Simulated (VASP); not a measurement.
Level of theory: LDA (Ceperley-Alder, Perdew-Zunger), VASP's LDA PAW potentials (set 64) (plane waves; VASP).

VASP ran on this input.

**INCAR**
```
# general
SYSTEM             =BAs
PREC               =Accurate
ENCUT              =620
LREAL              =.False.   # projection in real space or not
LASPH              =.True.   # aspherical one-centre terms

# electronic loop
EDIFF              =1E-6   # SCF stop (eV)
NELM               =100   # most electronic steps
ALGO               =Normal   # blocked Davidson
LMAXMIX            =4

# smearing
ISMEAR             =0
SIGMA              =0.05   # width (eV)

# ions
IBRION             =2
NSW                =30
ISIF               =3
EDIFFG             =-0.01

# output
LWAVE              =.False.
LCHARG             =.False.

# other
LATTICE_CONSTRAINTS=.FALSE. .FALSE. .TRUE.
```

**KPOINTS**
```
K-points
0
Gamma
5 7 7
```

**POSCAR**
```
BAs
1
    4.5956564149     0.0000000000     0.0000000000
    0.0000000000     3.2548352013     0.0000000000
    0.0000000000     0.0000000000     3.3921572707
B As
2 2
Direct
  0.0024417407   0.0000000000   0.0000000000
  0.5024417407   0.5000000000   0.5000000000
  0.2475582593   0.0000000000   0.5000000000
  0.7475582593   0.5000000000   0.0000000000
```

POTCAR, in this order: B As (LDA.64 set). Program: vasp_std.

What VASP printed:

**OSZICAR**
```
       N       E                     dE             d eps       ncg     rms          rms(c)
DAV:   1     0.533317770788E+02    0.53332E+02   -0.79569E+03  1152   0.137E+03
DAV:   2    -0.239870163444E+02   -0.77319E+02   -0.71001E+02  1636   0.190E+02
DAV:   3    -0.274656140873E+02   -0.34786E+01   -0.34500E+01  1480   0.430E+01
DAV:   4    -0.275034298697E+02   -0.37816E-01   -0.37685E-01  1476   0.437E+00
DAV:   5    -0.275041185550E+02   -0.68869E-03   -0.68845E-03  1412   0.502E-01    0.789E+00
DAV:   6    -0.259597405095E+02    0.15444E+01   -0.29509E+00  1384   0.107E+01    0.378E+00
DAV:   7    -0.257615060056E+02    0.19823E+00   -0.49927E-01  1572   0.446E+00    0.127E+00
DAV:   8    -0.257327932464E+02    0.28713E-01   -0.43700E-02  1396   0.148E+00    0.199E-01
DAV:   9    -0.257325959564E+02    0.19729E-03   -0.19990E-03  1432   0.345E-01    0.761E-02
DAV:  10    -0.257326022067E+02   -0.62503E-05   -0.34573E-04  1400   0.109E-01    0.300E-02
DAV:  11    -0.257325971665E+02    0.50402E-05   -0.27038E-05  1480   0.414E-02    0.181E-02
DAV:  12    -0.257325968258E+02    0.34066E-06   -0.32873E-06  1316   0.110E-02
   1 F= -.25732597E+02 E0= -.25732597E+02  d E =-.257326E+02
```

OUTCAR:
```
------------------------ aborting loop because EDIFF is reached ----------------------------------------
  FORCE on cell =-STRESS in cart. coord.  units (eV):
  Direction    XX          YY          ZZ          XY          YZ          ZX
  --------------------------------------------------------------------------------------
  Total        3.5018377      4.2918083     -0.0033078      0.0000000      0.0000000      0.0000000
  in kB      110.5742645    135.5184297     -0.1044469      0.0000000      0.0000000      0.0000000
  external PRESSURE =      81.9960824 kB  Pullay stress =       0.0000000 kB
  volume of cell :       50.74
      direct lattice vectors                 reciprocal lattice vectors
     4.595656415  0.000000000  0.000000000     0.217596772  0.000000000  0.000000000
     0.000000000  3.254835201  0.000000000     0.000000000  0.307235217  0.000000000
     0.000000000  0.000000000  3.392157271     0.000000000  0.000000000  0.294797652
  FREE ENERGIE OF THE ION-ELECTRON SYSTEM (eV)
  ---------------------------------------------------
  free  energy   TOTEN  =       -25.7325968258 eV

  energy  without entropy=      -25.7325968258  energy(sigma->0) =      -25.73259683

 reached required accuracy - stopping structural energy minimisation
```
(Selected blocks of OUTCAR.)

The compound is BAs in the zinc blende structure. This cell is a film held at an in-plane strain of -3 % and -3 %.
